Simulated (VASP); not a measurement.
Calculation: PBE GGA, VASP's PBE PAW potentials (set 64) (plane waves; VASP).

VASP input:

### KPOINTS
```
Automatic mesh
0
Gamma
11 11 3
0 0 0
```

**POSCAR**
```
Cd
20.2200920
  0.1553998370   0.0000000000   0.0000000000
 -0.0776998937   0.1345801987   0.0000000000
  0.0000000000   0.0000000000   0.5000000000
Cd
4
direct
 -0.0078090000  -0.0028550000  -0.0040760000
  0.0049940000  -0.0038950000   0.5012580000
  0.3373200000   0.6845250000   0.2501790000
  0.6654960000   0.3222250000   0.7526380000
```

### INCAR
```
ALGO  =  Normal
EDIFF  =  1E-6
ENCUT  =  300
GGA  =  PE
ISIF  =  2
ISMEAR  =  -1
LASPH  =  .TRUE.
LCHARG  =  .FALSE.
LMAXMIX  =  4
LREAL  =  .FALSE.
LWAVE  =  .FALSE.
NELM  =  100
PREC  =  Accurate
SIGMA  =  0.136
SYSTEM  =  Cd
```

POTCAR, in this order: Cd (PBE.64 set). Program: vasp_std.

The resulting files:

File OUTCAR:
```
 ion  position               nearest neighbor table
   1  0.992  0.997  0.996-   4 3.03   4 3.07   4 3.07   3 3.13   3 3.13   3 3.18
   2  0.005  0.996  0.501-   3 3.08   4 3.11   4 3.12   3 3.12   4 3.13   3 3.16
   3  0.337  0.685  0.250-   2 3.08   2 3.12   1 3.13   1 3.13   2 3.16   1 3.18
   4  0.665  0.322  0.753-   1 3.03   1 3.07   1 3.07   2 3.11   2 3.12   2 3.13
  LATTYP: Found a hexagonal cell.
 ALAT       =     3.1421990000
 C/A-ratio  =     3.2175065933
 Subroutine PRICEL returns:
 Original cell was already a primitive cell.
 Subroutine GETGRP returns: Found  1 space group operations
The static configuration has the point symmetry C_1 .
The dynamic configuration has the point symmetry C_1 .
 Subroutine INISYM returns: Found  1 space group operations
 Subroutine IBZKPT returns following result:
 Found    182 irreducible k-points:

 Following reciprocal coordinates:
            Coordinates               Weight
  0.000000  0.000000  0.000000      1.000000
  0.090909  0.000000  0.000000      2.000000
  0.000000  0.090909  0.000000      2.000000
 -0.090909  0.090909  0.000000      2.000000
  0.181818  0.000000  0.000000      2.000000
  0.000000  0.181818  0.000000      2.000000
 -0.181818  0.181818  0.000000      2.000000
  0.272727  0.000000  0.000000      2.000000
  0.000000  0.272727  0.000000      2.000000
 -0.272727  0.272727  0.000000      2.000000
  0.363636  0.000000  0.000000      2.000000
  0.000000  0.363636  0.000000      2.000000
 -0.363636  0.363636  0.000000      2.000000
  0.454545  0.000000  0.000000      2.000000
  0.000000  0.454545  0.000000      2.000000
 -0.454545  0.454545  0.000000      2.000000
  0.090909  0.090909  0.000000      2.000000
 -0.090909  0.181818  0.000000      2.000000
 -0.181818  0.090909  0.000000      2.000000
  0.181818  0.090909  0.000000      2.000000
 -0.090909  0.272727  0.000000      2.000000
...
```

OSZICAR:
```
       N       E                     dE             d eps       ncg     rms          rms(c)
DAV:   1     0.274336310334E+03    0.27434E+03   -0.19598E+04 10500   0.113E+03
DAV:   2     0.458175148924E+01   -0.26975E+03   -0.26268E+03 10456   0.353E+02
DAV:   3    -0.311387439113E+01   -0.76956E+01   -0.75928E+01 11332   0.676E+01
DAV:   4    -0.314452737304E+01   -0.30653E-01   -0.30589E-01 10716   0.321E+00
DAV:   5    -0.314462484994E+01   -0.97477E-04   -0.97465E-04 11088   0.173E-01    0.694E+00
DAV:   6    -0.296911873152E+01    0.17551E+00   -0.51736E-01 10656   0.692E+00    0.547E+00
DAV:   7    -0.295352052307E+01    0.15598E-01   -0.97744E-02 10560   0.249E+00    0.168E+00
DAV:   8    -0.295184661147E+01    0.16739E-02   -0.13717E-02 10520   0.126E+00    0.156E-01
DAV:   9    -0.295189762142E+01   -0.51010E-04   -0.37550E-05 11152   0.493E-02    0.572E-02
DAV:  10    -0.295196457598E+01   -0.66955E-04   -0.59424E-05 10556   0.615E-02    0.129E-02
DAV:  11    -0.295196448738E+01    0.88599E-07   -0.22167E-06  6536   0.150E-02
   1 F= -.29519645E+01 E0= -.29138594E+01  d E =-.762101E-01
```

OUTCAR:
```
------------------------ aborting loop because EDIFF is reached ----------------------------------------
  FORCE on cell =-STRESS in cart. coord.  units (eV):
  Direction    XX          YY          ZZ          XY          YZ          ZX
  --------------------------------------------------------------------------------------
  Total        1.1559791      1.2891396      1.9030653      0.0183686     -0.0017752      0.0068365
  in kB       21.4244390     23.8923805     35.2706247      0.3404368     -0.0329015      0.1267043
  external PRESSURE =      26.8624814 kB  Pullay stress =       0.0000000 kB
  volume of cell :       86.45
      direct lattice vectors                 reciprocal lattice vectors
     3.142199000  0.000000000  0.000000000     0.318248462  0.183740788  0.000000000
    -1.571099000  2.721224000  0.000000000     0.000000000  0.367481692  0.000000000
     0.000000000  0.000000000 10.110046000     0.000000000  0.000000000  0.098911518
 POSITION                                       TOTAL-FORCE (eV/Angst)
 -----------------------------------------------------------------------------------
      1.55105      2.71345     10.06884         0.015643      0.003218      0.211123
     -1.54929      2.71062      5.06774        -0.014237      0.009505      0.010881
     -0.01553      1.86275      2.52932         0.008066     -0.022947     -0.056746
      1.58487      0.87685      7.60920        -0.009472      0.010225     -0.165258
 -----------------------------------------------------------------------------------
    total drift:                               -0.000755      0.002039      0.002231
  FREE ENERGIE OF THE ION-ELECTRON SYSTEM (eV)
  ---------------------------------------------------
  free  energy   TOTEN  =        -2.9519644874 eV

  energy  without entropy=       -2.8757544087  energy(sigma->0) =       -2.91385945
```
(Selected blocks of OUTCAR.)

At this cut-off the stress carries a Pulay error, which pulls relaxed volumes low.

The structure was generated: Cd was put into an ordered model structure, which need not be its known phase. The cell was not relaxed at this level, atoms are displaced from their ideal sites.
